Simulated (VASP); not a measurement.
# PC2 (P6_3/mmc) in VASP: a series of runs

The runs below take PC2 through single point, relaxation of cell and atoms, with PBE.

Program: VASP 6.6.1. These are calculated values, not measurements. Logs are shortened: lines on timing, memory, paths and dates and some standing lists are left out, and cuts for length are marked.

### Step 1. The structure

Symmetry: P6_3/mmc, No. 194, hexagonal system. Conventional cell: a = 2.852 Å, b = 2.852 Å, c = 7.029 Å, α = 90.00°, β = 90.00°, γ = 120.00°. P (site symmetry -3m) is surrounded by 6 C at 1.95 Å. C (site symmetry 3m) has 1 C at 1.42 Å as nearest neighbours.

The cell was built by a generator and needn't be a form met in nature.

### Step 2. Single point, PBE

INCAR reads:

```
SYSTEM = PC2
PREC     = Accurate       ! precision mode
ENCUT    = 520            ! plane-wave cutoff, eV
EDIFF    = 1E-7           ! SCF threshold, eV
ISMEAR   = 0              ! smearing method
SIGMA    = 0.1            ! smearing width, eV
LREAL    = .FALSE.        ! projectors in reciprocal space
LASPH    = .TRUE.         ! aspherical terms in the spheres
NELM     = 80             ! most SCF steps
ALGO     = Normal         ! electronic algorithm
ISIF     = 2              ! what is computed and relaxed
LWAVE    = .FALSE.        ! write WAVECAR
LCHARG   = .TRUE.         ! write CHGCAR
GGA      = PE             ! functional
LELF     = .TRUE.         ! ELF
LVHAR    = .TRUE.       
NBANDS   = 22             ! bands
```

KPOINTS reads:

```
Automatic mesh
0
G
  15 15 6
  0 0 0
```

POSCAR reads:

```
PC2
1.0
    2.8524374400      0.0000000000      0.0000000000
   -1.4262187200      2.4702832857      0.0000000000
    0.0000000000      0.0000000000      7.0289546396
P C
2 4
Direct
    0.0000000000      0.0000000000      0.5000000000
    0.0000000000      0.0000000000      0.0000000000
    0.6666666667      0.3333333333      0.3508196202
    0.3333333333      0.6666666667      0.6491803798
    0.3333333333      0.6666666667      0.8508196202
    0.6666666667      0.3333333333      0.1491803798
```

Potentials or basis: VASP PAW PBE potentials, release 64 (P, C).

Command:

```sh
$ cat potpaw_PBE.64/P/POTCAR potpaw_PBE.64/C/POTCAR > POTCAR
$ mpirun -np 1 vasp_std > vasp.out
```

OUTCAR:

```text
SYSTEM = PC2
   PREC = Accurate
   ENCUT = 520
   EDIFF = 1E-7
   ISMEAR = 0
   LREAL = .FALSE.
   LASPH = .TRUE.
   NELM = 80
   ISIF = 2
   GGA = PE

 ion  position               nearest neighbor table
   1  0.000  0.000  0.500-   3 1.95   4 1.95   4 1.95   3 1.95   3 1.95   4 1.95
   2  0.000  0.000  0.000-   5 1.95   6 1.95   5 1.95   6 1.95   6 1.95   5 1.95
   3  0.667  0.333  0.351-   6 1.42   1 1.95   1 1.95   1 1.95
   4  0.333  0.667  0.649-   5 1.42   1 1.95   1 1.95   1 1.95
   5  0.333  0.667  0.851-   4 1.42   2 1.95   2 1.95   2 1.95
   6  0.667  0.333  0.149-   3 1.42   2 1.95   2 1.95   2 1.95

  LATTYP: Found a hexagonal cell.
 ALAT       =     2.8524374400
 C/A-ratio  =     2.4641923925

  Lattice vectors:

 A1 = (   2.8524374400,   0.0000000000,   0.0000000000)
 A2 = (  -1.4262187200,   2.4702832857,   0.0000000000)
 A3 = (   0.0000000000,   0.0000000000,   7.0289546396)

Analysis of symmetry for initial positions (statically):
=====================================================================
 Subroutine PRICEL returns:
 Original cell was already a primitive cell.

 Routine SETGRP: Setting up the symmetry group for a
 hexagonal supercell.

 Subroutine GETGRP returns: Found 24 space group operations
 (whereof 12 operations were pure point group operations)
 out of a pool of 24 trial point group operations.

The static configuration has the point symmetry D_3d.
 The point group associated with its full space group is D_6h.

Analysis of symmetry for dynamics (positions and initial velocities):
=====================================================================
 Subroutine PRICEL returns:
 Original cell was already a primitive cell.

 Routine SETGRP: Setting up the symmetry group for a
 hexagonal supercell.

 Subroutine GETGRP returns: Found 24 space group operations
 (whereof 12 operations were pure point group operations)
 out of a pool of 24 trial point group operations.

The dynamic configuration has the point symmetry D_3d.
 The point group associated with its full space group is D_6h.

 Subroutine INISYM returns: Found 24 space group operations
 (whereof 12 operations are pure point group operations),
 and found     1 'primitive' translations

----------------------------------------------------------------------------------------

                                     Primitive cell

  volume of cell :      49.5283

  direct lattice vectors                    reciprocal lattice vectors
     2.852437440  0.000000000  0.000000000     0.350577364  0.202405936  0.000000000
    -1.426218720  2.470283286  0.000000000     0.000000000  0.404811871  0.000000000
     0.000000000  0.000000000  7.028954640     0.000000000  0.000000000  0.142268666

  length of vectors
     2.852437440  2.852437440  7.028954640     0.404811871  0.404811871  0.142268666

  position of ions in fractional coordinates (direct lattice)
     0.000000000  0.000000000  0.500000000
     0.000000000  0.000000000  0.000000000
     0.666666667  0.333333333  0.350819620
     0.333333333  0.666666667  0.649180380
     0.333333333  0.666666667  0.850819620
     0.666666667  0.333333333  0.149180380

  ion indices of the primitive-cell ions
   primitive index   ion index
                 1           1
                 2           2
                 3           3
                 4           4
                 5           5
                 6           6

----------------------------------------------------------------------------------------

 KPOINTS: Automatic mesh

Automatic generation of k-mesh.
 Grid dimensions read from file:
 generate k-points for:   15   15    6

 Generating k-lattice:

  Cartesian coordinates                     Fractional coordinates (reciprocal lattice)
     0.023371824  0.013493729  0.000000000     0.066666667  0.000000000  0.000000000
     0.000000000  0.026987458  0.000000000     0.000000000  0.066666667  0.000000000
     0.000000000  0.000000000  0.023711444     0.000000000  0.000000000  0.166666667

  Length of vectors
     0.026987458  0.026987458  0.023711444

  Shift w.r.t. Gamma in fractional coordinates (k-lattice)
     0.000000000  0.000000000  0.000000000

 Subroutine IBZKPT returns following result:
 ===========================================

 Found    108 irreducible k-points:

 Following reciprocal coordinates:
            Coordinates               Weight
  0.000000  0.000000  0.000000      1.000000
  0.066667 -0.000000  0.000000      6.000000
  0.133333 -0.000000  0.000000      6.000000
  0.200000  0.000000  0.000000      6.000000
  0.266667 -0.000000  0.000000      6.000000
  0.333333 -0.000000  0.000000      6.000000
[... 16 lines left out ...]
  0.333333  0.200000  0.000000     12.000000
  0.400000  0.200000  0.000000      6.000000
 [... further k-points ...]
   k-points           NKPTS =    108   k-points in BZ     NKDIM =    108   number of bands    NBANDS=     22
   number of dos      NEDOS =    301   number of ions     NIONS =      6
   total plane-waves  NPLWV =  31104
   dimension x,y,z NGX =    24 NGY =   24 NGZ =   54
   dimension x,y,z NGXF=    48 NGYF=   48 NGZF=  108
   ions per type =               2   4
   NGX,Y,Z   is equivalent  to a cutoff of  13.99, 13.99, 12.77 a.u.
   NGXF,Y,Z  is equivalent  to a cutoff of  27.98, 27.98, 25.54 a.u.
 SYSTEM =  PC2
   PREC   = accura    normal or accurate (medium, high low for compatibility)
   ISTART =      0    job   : 0-new  1-cont  2-samecut
   ICHARG =      2    charge: 1-file 2-atom 10-const
   ISPIN  =      1    spin polarized calculation?
   LNONCOLLINEAR =      F non collinear calculations
   LSORBIT =      F    spin-orbit coupling
   LASPH  =      T    aspherical Exc in radial PAW
   ENCUT  =  520.0 eV  38.22 Ry    6.18 a.u.   5.30  5.30 13.07*2*pi/ulx,y,z
   NELM   =     80;   NELMIN=  2; NELMDL= -5     # of ELM steps
   EDIFF  = 0.1E-06   stopping-criterion for ELM
   LREAL  =      F    real-space projection
   EDIFFG = 0.1E-05   stopping-criterion for IOM
   NSW    =      0    number of steps for IOM
   IBRION =     -1    ionic relax: 0-MD 1-quasi-New 2-CG
   NFREE  =      0    steps in history (QN), initial steepest desc. (CG)
   ISIF   =      2    stress and relaxation
   ISYM   =      2    0-nonsym 1-usesym 2-fastsym
   POTIM  = 0.5000    time-step for ionic-motion
   TEBEG  =    0.0;   TEEND  =   0.0 temperature during run
   PSTRESS=    0.0 pullay stress
   NELECT =      26.0000    total number of electrons
   NUPDOWN=      -1.0000    fix difference up-down
   EMIN   =  10.00;   EMAX   =-10.00  energy-range for DOS
   EFERMI =   0.00;   METHOD = LEGACY
   ISMEAR =     0;   SIGMA  =   0.10  broadening in eV -4-tet -1-fermi 0-gaus
   EFERMI_NEDOS =   21; number of points for ismear=-14 and -15
   IALGO  =     38    algorithm
   IMIX   =      4    mixing-type and parameters
     AMIX     =   0.40;   BMIX     =  1.00
     AMIX_MAG =   1.60;   BMIX_MAG =  1.00
  volume/ion in A,a.u.               =       8.25        55.71
  Fermi-wavevector in a.u.,A,eV,Ry     =   1.320631  2.495630 23.729453  1.744066
  Thomas-Fermi vector in A             =   2.450443
   LORBIT       =      0    0 simple, 1 ext, 2 COOP (PROOUT), +10 PAW based schemes
   GGA     = PE    functional components
   LHFCALC =     F    Hartree Fock is set to
   AEXX    =    0.0000 exact exchange contribution
   IVDW    =     0    specifies the selected vdW correction
   LEPSILON=     F    determine dielectric tensor
   LRPA    =     F    only Hartree local field effects (RPA)
 non-spin polarized calculation
 Gauss-broadening in eV      SIGMA  =   0.10
  energy-cutoff  :      520.00
  volume of cell :       49.53
 maximum number of plane-waves:      1356
 NGX is ok and might be reduce to    24
   NGX = 11   NGY = 11   NGZ = 27

 number of electron      26.0000000 magnetization

 Free energy of the ion-electron system (eV)
  ---------------------------------------------------
  ext. energy  EPLUGINS =         0.00000000
  ---------------------------------------------------
  free energy    TOTEN  =       -43.16137334 eV

  energy without entropy =      -43.15417971  energy(sigma->0) =      -43.15777652

 E-fermi :  10.0971     XC(G=0): -12.3418

 val. band max:       10.0939201685   @ k =   0.1333  -0.0000   0.3333
 cond. band min:      10.1670568671   @ k =   0.1333  -0.0000   0.3333
 fundamental gap:      0.0731366986
 Fermi energy:        10.0970739750

 k-point     1 :       0.0000    0.0000    0.0000
  band No.  band energies     occupation
      1      -9.4506      2.00000
      2      -7.6840      2.00000
      3      -6.0982      2.00000
      4      -0.4982      2.00000
      5       0.6210      2.00000
      6       6.5348      2.00000
[... 14 lines left out ...]
     21      17.2684      0.00000
     22      18.7473      0.00000

 k-point     2 :       0.0667   -0.0000    0.0000
  band No.  band energies     occupation
      1      -9.3592      2.00000
      2      -7.5873      2.00000
      3      -6.0270      2.00000
      4      -0.4557      2.00000
      5       0.6888      2.00000
      6       6.4391      2.00000
[... 14 lines left out ...]
     21      17.3441      0.00000
     22      18.7699      0.00000

 k-point     3 :       0.1333   -0.0000    0.0000
  band No.  band energies     occupation
      1      -9.0859      2.00000
      2      -7.2976      2.00000
      3      -5.8171      2.00000
      4      -0.3399      2.00000
      5       0.8851      2.00000
      6       5.5230      2.00000
[... 14 lines left out ...]
     21      18.0255      0.00000
     22      19.1138      0.00000
[... 476 lines left out ...]
 k-point    23 :       0.3333    0.2000    0.0000
  band No.  band energies     occupation
      1      -5.3326      2.00000
      2      -4.0083      2.00000
      3      -3.0582      2.00000
      4      -1.4870      2.00000
      5      -0.4066      2.00000
      6       0.8016      2.00000
[... 14 lines left out ...]
     21      20.4503      0.00000
     22      20.4793      0.00000

 k-point    24 :       0.4000    0.2000    0.0000
  band No.  band energies     occupation
      1      -4.6096      2.00000
      2      -4.3398      2.00000
      3      -1.8718      2.00000
      4      -1.7837      2.00000
      5      -1.7113      2.00000
      6       0.6734      2.00000
[... 14 lines left out ...]
     21      20.2925      0.00000
     22      20.4809      0.00000

 [... further k-points ...]
[... 5 lines left out ...]
  --------------------------------------------------------------------------------------
  -------------------------------------------------------------------------------------
  Total       -0.1281221     -0.1281221      0.0153807      0.0000000      0.0000000     -0.0000000
  in kB       -4.1445844     -4.1445844      0.4975450      0.0000000      0.0000000     -0.0000000
  external PRESSURE =      -2.5972079 kB  Pullay stress =       0.0000000 kB

 VOLUME and BASIS-vectors are now :
 -----------------------------------------------------------------------------
  energy-cutoff  :      520.00
  volume of cell :       49.53
      direct lattice vectors                 reciprocal lattice vectors
     2.852437440  0.000000000  0.000000000     0.350577364  0.202405936  0.000000000
    -1.426218720  2.470283286  0.000000000     0.000000000  0.404811871  0.000000000
     0.000000000  0.000000000  7.028954640     0.000000000  0.000000000  0.142268666

 POSITION                                       TOTAL-FORCE (eV/Angst)
 -----------------------------------------------------------------------------------
      0.00000      0.00000      3.51448        -0.000000      0.000000      0.000000
      0.00000      0.00000      0.00000        -0.000000      0.000000      0.000000
      1.42622      0.82343      2.46590        -0.000000      0.000000      0.068359
     -0.00000      1.64686      4.56306         0.000000      0.000000     -0.068359
     -0.00000      1.64686      5.98037         0.000000     -0.000000      0.068359
      1.42622      0.82343      1.04858        -0.000000      0.000000     -0.068359
 -----------------------------------------------------------------------------------
    total drift:                               -0.000000      0.000000      0.000000

  FREE ENERGIE OF THE ION-ELECTRON SYSTEM (eV)
  ---------------------------------------------------
  free  energy   TOTEN  =       -43.1613733368 eV

  energy  without entropy=      -43.1541797053  energy(sigma->0) =      -43.15777652
```

Run time: 54 s. Hardware: 1 thread of Intel Xeon 6975P-C (Granite Rapids), shared host; peak memory 0.23 GiB.

What came out:

```yaml
Free_energy: -43.1614 eV
Pressure: -0.3 GPa
Largest_force: 0.068 eV/Å
Band_gap_on_the_k_mesh: none (metal or under the smearing width)
```

Forces in eV/Å, atoms in the order of the input:
```
P    0.000  0.000  0.000
P    0.000  0.000  0.000
C    0.000  0.000  0.068
C    0.000  0.000 -0.068
C    0.000  0.000  0.068
C    0.000  0.000 -0.068
```

Levels at points of the mesh, in eV from the Fermi level:
```
           k point  band 10  band 11  band 12  band 13  band 14  band 15  band 16  band 17
(0.00, 0.00, 0.00)    -2.21     0.42     0.42     1.20     1.20     5.17     5.19     5.19
(0.00, 0.00, 0.50)    -2.21     0.71     0.71     0.71     0.71     5.26     5.26     6.47
```

### Step 3. Relaxation of cell and atoms, PBE

INCAR reads:

```
SYSTEM = PC2
PREC = Accurate
ENCUT = 600
EDIFF = 1E-6
ISMEAR = 0
SIGMA = 0.1
LREAL = .FALSE.
LASPH = .TRUE.
NELM = 60
ALGO = Normal
ISIF = 3
LWAVE = .FALSE.
LCHARG = .FALSE.
GGA = PE
IBRION = 2
NSW = 100
EDIFFG = -0.01
```

KPOINTS is that of step 2.

POSCAR reads:

```
PC2
1.0
    2.8516016523      0.0000000000      0.0000000000
   -1.4258008261      2.4695594723      0.0000000000
    0.0000000000      0.0000000000      7.0327964061
P C
2 4
Direct
    0.0000000000      0.0000000000      0.5000000000
    0.0000000000      0.0000000000      0.0000000000
    0.6666666667      0.3333333333      0.3508700061
    0.3333333333      0.6666666667      0.6491299939
    0.3333333333      0.6666666667      0.8508700061
    0.6666666667      0.3333333333      0.1491299939
```

Potentials or basis: VASP PAW PBE potentials, release 64 (P, C).

Command:

```sh
$ cat potpaw_PBE.64/P/POTCAR potpaw_PBE.64/C/POTCAR > POTCAR
$ mpirun -np 1 vasp_std > vasp.out
```

Wall time 62 s (1 thread of Intel Xeon 6975P-C (Granite Rapids), shared host); peak memory 0.24 GiB.

It converged, with:

- Free energy: -43.1685 eV
- Relaxed volume: 8.24 Å³/atom
- Relaxed cell: a = 2.850 Å, b = 2.850 Å, c = 7.025 Å, α = 90.00°, β = 90.00°, γ = 120.00°
- Space group after relaxing (to 0.05 Å): P6_3/mmc (No. 194)
- Energy gained by relaxing: 0.0 meV/atom
- Ionic steps: 3
- Pressure after relaxing: 0.0 GPa
- Largest force after relaxing: 0.006 eV/Å
- Band gap on the k mesh: none (metal or under the smearing width)

Forces in eV/Å, atoms in the order of the input:
```
P    0.000  0.000  0.000
P    0.000  0.000  0.000
C    0.000  0.000  0.006
C    0.000  0.000 -0.006
C    0.000  0.000  0.006
C    0.000  0.000 -0.006
```

Stress tensor (GPa, compression positive):
```
-0.07  0.00  0.00
 0.00 -0.07  0.00
 0.00  0.00  0.13
```

Step by step:
| step | energy change (eV) | largest force (eV/Å) | pressure (GPa) | volume (Å³) |
| --- | --- | --- | --- | --- |
| 1 | 0.0000 | 0.0222 | -0.62 | 49.53 |
| 2 | 0.0001 | 0.0111 | 0.66 | 49.30 |
| 3 | -0.0003 | 0.0064 | 0.00 | 49.42 |

Final structure:
```
P C
1.0
     2.85004    0.00000    0.00000
    -1.42502    2.46821    0.00000
     0.00000    0.00000    7.02515
P C
2 4
Direct
  0.00000 0.00000 0.50000
  0.00000 0.00000 0.00000
  0.66667 0.33333 0.35094
  0.33333 0.66667 0.64906
  0.33333 0.66667 0.85094
  0.66667 0.33333 0.14906
```

Levels at points of the mesh, in eV from the Fermi level:
```csv
k point,band 9,band 10,band 11,band 12,band 13,band 14,band 15,band 16,band 17
"(0.00, 0.00, 0.00)",-2.20,-2.20,0.43,0.43,1.20,1.20,5.20,5.21,5.22
"(0.00, 0.00, 0.50)",-2.20,-2.20,0.71,0.71,0.71,0.71,5.29,5.29,6.49
```

### Step 4. Single point, PBE

This run uses another cell than the first one, of 7.70 Å³/atom, 0.933 times its volume.

INCAR reads:

```
  PREC = Accurate
  ENCUT = 520
  EDIFF = 1E-6
  ISMEAR = 0
  SIGMA = 0.1
  LREAL = False
  LASPH = True
  NELM = 60
  ALGO = Normal
  ISIF = 2
  LWAVE = False
  LCHARG = False
  GGA = PE
  NBANDS = 22
```

KPOINTS reads:

```
Automatic mesh
0
Gamma
  9 9 4
```

POSCAR reads:

```
PC2
1.0
    2.7576859400      0.0000000000      0.0000000000
   -1.3788429700      2.3882260800      0.0000000000
    0.0000000000      0.0000000000      7.0193396500
P C
2 4
Direct
    0.0000000000      0.0000000000      0.5000000000
    0.0000000000      0.0000000000      0.0000000000
    0.6666666700      0.3333333300      0.3797952800
    0.3333333300      0.6666666700      0.6202047200
    0.3333333300      0.6666666700      0.8797952800
    0.6666666700      0.3333333300      0.1202047200
```

Command:

```sh
$ cat potpaw_PBE.64/P/POTCAR potpaw_PBE.64/C/POTCAR > POTCAR
$ mpirun -np 1 vasp_std > vasp.out
```

Run time: 16 s. Hardware: 1 thread of Intel Xeon 6975P-C (Granite Rapids), shared host; peak memory 0.18 GiB.

It converged, with:

- Free energy: -38.4146 eV
- Pressure: 44.3 GPa
- Largest force: 8.481 eV/Å
- Band gap on the k mesh: none (metal or under the smearing width)

Forces on the atoms (eV/Å):
```
P    0.000  0.000  0.000
P    0.000  0.000  0.000
C    0.000  0.000 -8.481
C    0.000  0.000  8.481
C    0.000  0.000 -8.481
C    0.000  0.000  8.481
```

Stress tensor (GPa, compression positive):
```
60.30  0.00  0.00
 0.00 60.30  0.00
 0.00  0.00 12.43
```

Levels at points of the mesh, in eV from the Fermi level:
| k point | band 11 | band 12 | band 13 | band 14 | band 15 | band 16 |
| --- | --- | --- | --- | --- | --- | --- |
| (0.00, 0.00, 0.00) | -0.73 | -0.47 | -0.47 | -0.17 | 3.37 | 5.33 |
| (0.00, 0.00, 0.50) | -0.59 | -0.59 | -0.59 | -0.59 | 4.92 | 4.92 |

Caveat: the pressure on the cell as given is tens of GPa; forces of over 1 eV/Å show positions far from the minimum, so gaps and moduli don't describe the material at rest.

(Part 1 of 2 ends here.)
